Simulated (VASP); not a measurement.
Output of a VASP run:

OSZICAR:
```
       N       E                     dE             d eps       ncg     rms          rms(c)
DAV:   1     0.168162793065E+03    0.16816E+03   -0.12374E+04   968   0.134E+03
DAV:   2     0.511900344708E+01   -0.16304E+03   -0.15969E+03  1116   0.298E+02
DAV:   3    -0.316623827344E+01   -0.82852E+01   -0.81918E+01  1150   0.674E+01
DAV:   4    -0.326444337213E+01   -0.98205E-01   -0.98191E-01  1277   0.692E+00
DAV:   5    -0.326606874557E+01   -0.16254E-02   -0.16253E-02  1201   0.791E-01    0.151E+01
DAV:   6    -0.303396601304E+01    0.23210E+00   -0.61581E-01  1112   0.108E+01    0.106E+01
DAV:   7    -0.302495603892E+01    0.90100E-02   -0.37005E-01  1088   0.454E+00    0.102E+00
DAV:   8    -0.301640557542E+01    0.85505E-02   -0.59770E-02  1040   0.329E+00    0.799E-01
DAV:   9    -0.301617116651E+01    0.23441E-03   -0.56446E-03  1052   0.592E-01    0.286E-01
DAV:  10    -0.301623581198E+01   -0.64645E-04   -0.14082E-04  1180   0.950E-02    0.851E-02
DAV:  11    -0.301624159348E+01   -0.57815E-05   -0.10283E-05  1141   0.243E-02    0.253E-02
DAV:  12    -0.301624507517E+01   -0.34817E-05   -0.50537E-06  1062   0.165E-02    0.815E-03
DAV:  13    -0.301624487348E+01    0.20169E-06   -0.26234E-07   606   0.397E-03
   1 F= 0.10153277E+02 E0= 0.10153277E+02  d E =0.101533E+02
       N       E                     dE             d eps       ncg     rms          rms(c)
DAV:   1    -0.302610804384E+01   -0.98630E-02   -0.41922E-03   975   0.639E-01    0.737E-02
DAV:   2    -0.302603565096E+01    0.72393E-04   -0.32124E-04  1179   0.248E-01    0.475E-02
DAV:   3    -0.302602234423E+01    0.13307E-04   -0.23126E-05  1081   0.475E-02    0.350E-02
DAV:   4    -0.302601604506E+01    0.62992E-05   -0.69238E-06   989   0.141E-02    0.739E-03
DAV:   5    -0.302601543113E+01    0.61393E-06   -0.74574E-07   498   0.124E-02
   2 F= 0.10153265E+02 E0= 0.10153265E+02  d E =-.115738E-04
```

OUTCAR:
```
------------------------ aborting loop because EDIFF is reached ----------------------------------------
  FORCE on cell =-STRESS in cart. coord.  units (eV):
  Direction    XX          YY          ZZ          XY          YZ          ZX
  --------------------------------------------------------------------------------------
  Total       13.1246308     13.1249164     13.1251257      0.0000000     -0.0000000      0.0000000
  in kB      298.7560013    298.7625028    298.7672675      0.0000000     -0.0000000      0.0000000
  external PRESSURE =      -1.2380761 kB  Pullay stress =     300.0000000 kB
  volume of cell :       70.39
      direct lattice vectors                 reciprocal lattice vectors
     1.822564284 -3.156808289  0.000000000     0.274338746 -0.158387825 -0.000000000
     1.822564284  3.156808289 -0.000000000     0.274338746  0.158387825  0.000000000
     0.000000000 -0.000000000  6.116739414     0.000000000  0.000000000  0.163485794
  FREE ENERGIE OF THE ION-ELECTRON SYSTEM (eV)
  ---------------------------------------------------
  free  energy   TOTEN  =        -3.0260154311 eV

  energy  without entropy=       -3.0260154311  energy(sigma->0) =       -3.02601543
  enthalpy is  TOTEN    =        10.1532653513 eV   P V=       13.1792807824

 reached required accuracy - stopping structural energy minimisation
```
(Selected blocks of OUTCAR.)

**POSCAR**
```
CdI2
1
    1.8221877854    -3.1561459431    -0.0000000000
    1.8221877854     3.1561459431     0.0000000000
    0.0000000000     0.0000000000     6.1147559625
Cd I
1 2
Direct
  0.0000000000   0.0000000000   0.0000000000
  0.3333330000   0.6666670000   0.2934936219
  0.6666670000   0.3333330000   0.7065063781
```

Write an INCAR and KPOINTS that could have produced this output.

Several could match; the one computed here: the input of the run itself, PBE GGA, plane waves, VASP's PBE PAW potentials (set 64).

### INCAR
```
! general
SYSTEM =CdI2
PREC   =Accurate
ENCUT  =500   ! plane-wave cut-off (eV)
LREAL  =F   ! projection in real space or not
LASPH  =T   ! aspherical one-centre terms

! electronic loop
EDIFF  =1E-6
NELM   =100   ! most electronic steps
ALGO   =Normal   ! blocked Davidson
LMAXMIX=4   ! l cut-off of mixed one-centre charges

! smearing
ISMEAR =0   ! Gaussian
SIGMA  =0.05

! functional
GGA    =PE   ! PBE

! ions
IBRION =2
NSW    =40
ISIF   =3
EDIFFG =-0.02   ! ionic stop
PSTRESS=300   ! kbar

! output
LWAVE  =F
LCHARG =F
```

**KPOINTS**
```
kpoints
0
Gamma
  7 7 4
0 0 0
```

POTCAR, in this order: Cd I (PBE.64 set). Program: vasp_std.

Without a dispersion term in the relaxation, distances and binding between the weakly bound layers, chains or molecules are unreliable, and so is what depends on them.

The compound is CdI2 in the 1T layered structure. This run relaxes it under an external pressure of 30 GPa. Symmetry was kept, so distortions that lower it aren't found.
